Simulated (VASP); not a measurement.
Method: PBE GGA, VASP's PBE PAW potentials (set 64) (plane waves; VASP).

VASP input:

**INCAR**
```
! general
SYSTEM  = Ge on CeO2
PREC    = Normal
ENCUT   = 450
LREAL   = Auto
LASPH   = .TRUE.
SYMPREC = 1E-4

! electronic loop
EDIFF   = 1E-5
NELM    = 100
NELMIN  = 4
ALGO    = Normal
LMAXMIX = 6

! smearing
ISMEAR  = 1
SIGMA   = 0.1

! functional
GGA     = PE

! ions
IBRION  = 2
NSW     = 120
ISIF    = 2
EDIFFG  = -0.03

! output
LWAVE   = .TRUE.
LCHARG  = .FALSE.

! other
LDIPOL  = .TRUE.
IDIPOL  = 3
DIPOL   = 0.5 0.5 0.5
```

**POSCAR**
```
Ge on CeO2
1
    4.0008100000     0.0000000000     0.0000000000
   -2.0004050000     3.4648030000     0.0000000000
    0.0000000000     0.0000000000    32.2586200000
O Ce Ge
6 3 6
Direct
  0.6666670000   0.3333330000   0.2332356634
  0.3333330000   0.6666670000   0.3291383380
  0.0000000000   0.0000000000   0.2815662243
  1.0000000000   0.0000000000   0.4253227826
  0.6666670000   0.3333330000   0.3777885950
  0.3333330000   0.6666670000   0.4742615030
  0.3333330000   0.6666670000   0.2574665949
  1.0000000000   0.0000000000   0.3534666334
  0.6666670000   0.3333330000   0.4489119369
  0.6666670000   0.3333330000   0.5644416134
  1.0000000000   0.0000000000   0.5392163714
  0.3333330000   0.6666670000   0.6659314431
  0.6666670000   0.3333330000   0.6411437523
  1.0000000000   0.0000000000   0.7680387466
  0.3333330000   0.6666670000   0.7433128015
```

**KPOINTS**
```
Automatic mesh
0
Gamma
7 7 1
0 0 0
```

POTCAR, in this order: O Ce Ge (PBE.64 set). Program: vasp_std.

Output of the run:

### OSZICAR
```
...
DAV:   5    -0.102345244287E+03    0.22026E-04   -0.59385E-04  1446   0.122E-01    0.119E-01
DAV:   6    -0.102345202612E+03    0.41675E-04   -0.35339E-04  1405   0.112E-01    0.703E-02
DAV:   7    -0.102345223875E+03   -0.21262E-04   -0.22287E-04  1269   0.766E-02    0.443E-02
DAV:   8    -0.102345188360E+03    0.35515E-04   -0.50439E-05   988   0.494E-02    0.301E-02
DAV:   9    -0.102345183776E+03    0.45843E-05   -0.83618E-05  1133   0.400E-02
  40 F= -.10234518E+03 E0= -.10234467E+03  d E =-.411665E-03
       N       E                     dE             d eps       ncg     rms          rms(c)
DAV:   1    -0.102345046847E+03    0.14151E-03   -0.47496E-02   912   0.948E-01    0.664E-02
DAV:   2    -0.102345957249E+03   -0.91040E-03   -0.37976E-03  1702   0.510E-01    0.149E-01
DAV:   3    -0.102345273293E+03    0.68396E-03   -0.16161E-03  1582   0.210E-01    0.736E-02
DAV:   4    -0.102345304909E+03   -0.31616E-04   -0.33029E-04  1606   0.859E-02    0.527E-02
DAV:   5    -0.102345337454E+03   -0.32545E-04   -0.51030E-04  1310   0.990E-02    0.831E-02
DAV:   6    -0.102345292479E+03    0.44975E-04   -0.20673E-04  1158   0.768E-02    0.411E-02
DAV:   7    -0.102345294554E+03   -0.20750E-05   -0.68577E-05  1005   0.495E-02
  41 F= -.10234529E+03 E0= -.10234482E+03  d E =-.522443E-03
       N       E                     dE             d eps       ncg     rms          rms(c)
DAV:   1    -0.102345357112E+03   -0.64633E-04   -0.50897E-02   916   0.100E+00    0.482E-02
DAV:   2    -0.102345629080E+03   -0.27197E-03   -0.27325E-03  1558   0.292E-01    0.761E-02
DAV:   3    -0.102345776063E+03   -0.14698E-03   -0.89310E-04  1789   0.132E-01    0.837E-02
DAV:   4    -0.102345567892E+03    0.20817E-03   -0.56314E-04  1414   0.113E-01    0.393E-02
DAV:   5    -0.102345565246E+03    0.26453E-05   -0.11634E-04  1118   0.504E-02    0.317E-02
DAV:   6    -0.102345560290E+03    0.49561E-05   -0.43375E-05   989   0.378E-02
  42 F= -.10234556E+03 E0= -.10234515E+03  d E =-.265736E-03
       N       E                     dE             d eps       ncg     rms          rms(c)
DAV:   1    -0.102344006177E+03    0.15591E-02   -0.45789E-01   912   0.300E+00    0.142E-01
DAV:   2    -0.102346274479E+03   -0.22683E-02   -0.19775E-02  1510   0.858E-01    0.175E-01
DAV:   3    -0.102348615590E+03   -0.23411E-02   -0.10681E-02  1772   0.517E-01    0.296E-01
DAV:   4    -0.102345741194E+03    0.28744E-02   -0.40776E-03  1685   0.282E-01    0.923E-02
DAV:   5    -0.102345790344E+03   -0.49150E-04   -0.77601E-04  1590   0.141E-01    0.785E-02
DAV:   6    -0.102345726533E+03    0.63811E-04   -0.36105E-04  1301   0.895E-02    0.548E-02
DAV:   7    -0.102345726005E+03    0.52769E-06   -0.38027E-04  1221   0.101E-01    0.470E-02
DAV:   8    -0.102345711646E+03    0.14359E-04   -0.21365E-04  1065   0.691E-02    0.191E-02
DAV:   9    -0.102345710103E+03    0.15430E-05   -0.23957E-05   853   0.321E-02
  43 F= -.10234571E+03 E0= -.10234551E+03  d E =-.415550E-03
       N       E                     dE             d eps       ncg     rms          rms(c)
DAV:   1    -0.102345602960E+03    0.10869E-03   -0.54320E-02   912   0.104E+00    0.474E-02
DAV:   2    -0.102345910986E+03   -0.30803E-03   -0.24305E-03  1502   0.316E-01    0.748E-02
DAV:   3    -0.102346073005E+03   -0.16202E-03   -0.12767E-03  1774   0.183E-01    0.877E-02
DAV:   4    -0.102345810645E+03    0.26236E-03   -0.41882E-04  1365   0.923E-02    0.281E-02
DAV:   5    -0.102345812718E+03   -0.20734E-05   -0.90729E-05  1125   0.521E-02
  44 F= -.10234581E+03 E0= -.10234554E+03  d E =-.518165E-03
       N       E                     dE             d eps       ncg     rms          rms(c)
DAV:   1    -0.102345955889E+03   -0.14524E-03   -0.44961E-02   912   0.916E-01    0.399E-02
DAV:   2    -0.102346514463E+03   -0.55857E-03   -0.24359E-03  1494   0.299E-01    0.119E-01
DAV:   3    -0.102346103567E+03    0.41090E-03   -0.10501E-03  1373   0.148E-01    0.752E-02
DAV:   4    -0.102346102907E+03    0.66032E-06   -0.24389E-04  1150   0.764E-02    0.434E-02
DAV:   5    -0.102346107713E+03   -0.48060E-05   -0.62661E-05  1045   0.454E-02
  45 F= -.10234611E+03 E0= -.10234585E+03  d E =-.294994E-03
       N       E                     dE             d eps       ncg     rms          rms(c)
DAV:   1    -0.102346117700E+03   -0.14793E-04   -0.57229E-02   936   0.104E+00    0.596E-02
DAV:   2    -0.102346287527E+03   -0.16983E-03   -0.22346E-03  1366   0.303E-01    0.717E-02
DAV:   3    -0.102346377030E+03   -0.89503E-04   -0.93245E-04  1517   0.171E-01    0.857E-02
DAV:   4    -0.102346288364E+03    0.88667E-04   -0.34558E-04  1189   0.938E-02    0.596E-02
DAV:   5    -0.102346255497E+03    0.32866E-04   -0.52166E-05   901   0.395E-02    0.512E-02
DAV:   6    -0.102346273100E+03   -0.17603E-04   -0.27564E-04  1246   0.692E-02    0.383E-02
DAV:   7    -0.102346251136E+03    0.21964E-04   -0.12579E-04  1102   0.544E-02    0.181E-02
DAV:   8    -0.102346249183E+03    0.19528E-05   -0.22882E-05   853   0.290E-02
  46 F= -.10234625E+03 E0= -.10234605E+03  d E =-.436465E-03
       N       E                     dE             d eps       ncg     rms          rms(c)
DAV:   1    -0.102346293200E+03   -0.42065E-04   -0.46162E-02   914   0.887E-01    0.637E-02
DAV:   2    -0.102347629282E+03   -0.13361E-02   -0.51863E-03  1694   0.486E-01    0.184E-01
DAV:   3    -0.102346720390E+03    0.90889E-03   -0.36689E-03  1750   0.299E-01    0.946E-02
DAV:   4    -0.102346568233E+03    0.15216E-03   -0.58219E-04  1605   0.120E-01    0.495E-02
DAV:   5    -0.102346565279E+03    0.29540E-05   -0.40511E-04  1285   0.882E-02    0.671E-02
DAV:   6    -0.102346560989E+03    0.42900E-05   -0.11315E-04  1205   0.562E-02    0.470E-02
DAV:   7    -0.102346560867E+03    0.12225E-06   -0.94914E-05  1046   0.540E-02
  47 F= -.10234656E+03 E0= -.10234632E+03  d E =-.311684E-03
       N       E                     dE             d eps       ncg     rms          rms(c)
DAV:   1    -0.102346484783E+03    0.76207E-04   -0.10299E-02   916   0.423E-01    0.417E-02
DAV:   2    -0.102346705164E+03   -0.22038E-03   -0.14931E-03  1694   0.260E-01    0.872E-02
DAV:   3    -0.102346811131E+03   -0.10597E-03   -0.13661E-03  1773   0.191E-01    0.845E-02
DAV:   4    -0.102346550589E+03    0.26054E-03   -0.34194E-04  1197   0.880E-02    0.310E-02
DAV:   5    -0.102346553563E+03   -0.29744E-05   -0.52337E-05  1005   0.346E-02
  48 F= -.10234655E+03 E0= -.10234631E+03  d E =-.304380E-03
       N       E                     dE             d eps       ncg     rms          rms(c)
DAV:   1    -0.102346553865E+03   -0.32765E-05   -0.19771E-03   948   0.187E-01    0.202E-02
DAV:   2    -0.102346567092E+03   -0.13227E-04   -0.21899E-04  1572   0.946E-02    0.156E-02
DAV:   3    -0.102346637841E+03   -0.70749E-04   -0.18515E-04  1205   0.674E-02    0.427E-02
DAV:   4    -0.102346565595E+03    0.72245E-04   -0.13921E-04  1013   0.585E-02    0.150E-02
DAV:   5    -0.102346564675E+03    0.92014E-06   -0.15379E-05   797   0.218E-02
  49 F= -.10234656E+03 E0= -.10234633E+03  d E =-.315492E-03
       N       E                     dE             d eps       ncg     rms          rms(c)
DAV:   1    -0.102346547472E+03    0.18123E-04   -0.35609E-02   912   0.830E-01    0.379E-02
DAV:   2    -0.102346708077E+03   -0.16060E-03   -0.17087E-03  1509   0.252E-01    0.642E-02
DAV:   3    -0.102346722722E+03   -0.14645E-04   -0.27525E-04  1724   0.871E-02    0.587E-02
DAV:   4    -0.102346697933E+03    0.24789E-04   -0.80327E-05  1077   0.535E-02    0.449E-02
DAV:   5    -0.102346706188E+03   -0.82549E-05   -0.13179E-04  1077   0.602E-02    0.585E-02
DAV:   6    -0.102346694848E+03    0.11340E-04   -0.41822E-05   949   0.451E-02    0.408E-02
DAV:   7    -0.102346692462E+03    0.23864E-05   -0.33738E-05   941   0.341E-02
  50 F= -.10234669E+03 E0= -.10234645E+03  d E =-.127787E-03
```

OUTCAR:
```
------------------------ aborting loop because EDIFF is reached ----------------------------------------
  FORCE on cell =-STRESS in cart. coord.  units (eV):
  Direction    XX          YY          ZZ          XY          YZ          ZX
  --------------------------------------------------------------------------------------
  Total       -8.3386021     -8.3386016      0.0148621      0.0000000      0.0000000      0.0000000
  in kB      -29.8766276    -29.8766259      0.0532500      0.0000000      0.0000000      0.0000000
  external PRESSURE =     -19.9000012 kB  Pullay stress =       0.0000000 kB
  volume of cell :      447.17
      direct lattice vectors                 reciprocal lattice vectors
     4.000810000  0.000000000  0.000000000     0.249949385  0.144308349  0.000000000
    -2.000405000  3.464803000  0.000000000     0.000000000  0.288616698  0.000000000
     0.000000000  0.000000000 32.258620000     0.000000000  0.000000000  0.030999466
 POSITION                                       TOTAL-FORCE (eV/Angst)
 -----------------------------------------------------------------------------------
      2.00041      1.15493      7.68342        -0.000000      0.000000     -0.005489
     -0.00000      2.30987     10.61090        -0.000000      0.000000     -0.029227
      4.00081      0.00000      9.12873         0.000000     -0.000000     -0.015950
      4.00081      0.00000     13.63122         0.000000     -0.000000     -0.004711
      2.00041      1.15493     12.14930         0.000000      0.000000     -0.003620
     -0.00000      2.30987     15.07524        -0.000000     -0.000000      0.009808
     -0.00000      2.30987      8.37274        -0.000000     -0.000000     -0.008275
      4.00081      0.00000     11.37865         0.000000     -0.000000      0.022885
      2.00041      1.15493     14.38485         0.000000     -0.000000      0.005555
      2.00041      1.15493     18.14828         0.000000     -0.000000     -0.008585
      4.00081      0.00000     17.30199         0.000000     -0.000000      0.003634
     -0.00000      2.30987     21.54280         0.000000     -0.000000      0.019420
      2.00041      1.15493     20.68297         0.000000     -0.000000      0.001026
      4.00081      0.00000     24.94784         0.000000     -0.000000      0.022138
     -0.00000      2.30987     24.10190         0.000000     -0.000000     -0.008609
 -----------------------------------------------------------------------------------
    total drift:                               -0.000014      0.000002     -0.076023
  FREE ENERGIE OF THE ION-ELECTRON SYSTEM (eV)
  ---------------------------------------------------
  free  energy   TOTEN  =      -102.3466924619 eV

  energy  without entropy=     -102.3459575185  energy(sigma->0) =     -102.34644748

 reached required accuracy - stopping structural energy minimisation
```
(Selected blocks of OUTCAR.)

CONTCAR:
```
Ge on CeO2
   1.00000000000000
     4.0008100000000004    0.0000000000000000    0.0000000000000000
    -2.0004050000000002    3.4648029999999999    0.0000000000000000
     0.0000000000000000    0.0000000000000000   32.2586200000000005
  O               Ce              Ge
     6     3     6
Direct
     0.6666669999999968    0.3333330000000032    0.2381819465511303
     0.3333330000000032    0.6666669999999968    0.3289323178801574
     1.0000000000000000    0.0000000000000000    0.2829858605436697
     1.0000000000000000    0.0000000000000000    0.4225605115211637
     0.6666669999999968    0.3333330000000032    0.3766216664342994
     0.3333330000000032    0.6666669999999968    0.4673243683713397
     0.3333330000000032    0.6666669999999968    0.2595503461421492
     1.0000000000000000    0.0000000000000000    0.3527319721200038
     0.6666669999999968    0.3333330000000032    0.4459227117028670
     0.6666669999999968    0.3333330000000032    0.5625869552999300
     1.0000000000000000    0.0000000000000000    0.5363523091994450
     0.3333330000000032    0.6666669999999968    0.6678153697441545
     0.6666669999999968    0.3333330000000032    0.6411609056241098
     1.0000000000000000    0.0000000000000000    0.7733696104880886
     0.3333330000000032    0.6666669999999968    0.7471461481774876
```

Only the atoms were relaxed. The cell was held fixed, with CeO2 stretched in the plane to fit the lattice of Ge, so a large in-plane stress remains.

The cell is a hypothetical stack of thin Ge and CeO2 slabs with vacuum. Symmetry keeps the atoms from moving sideways, so only this one registry of the two slabs was tried. The run is not spin-polarised, so no magnetic state was tried.
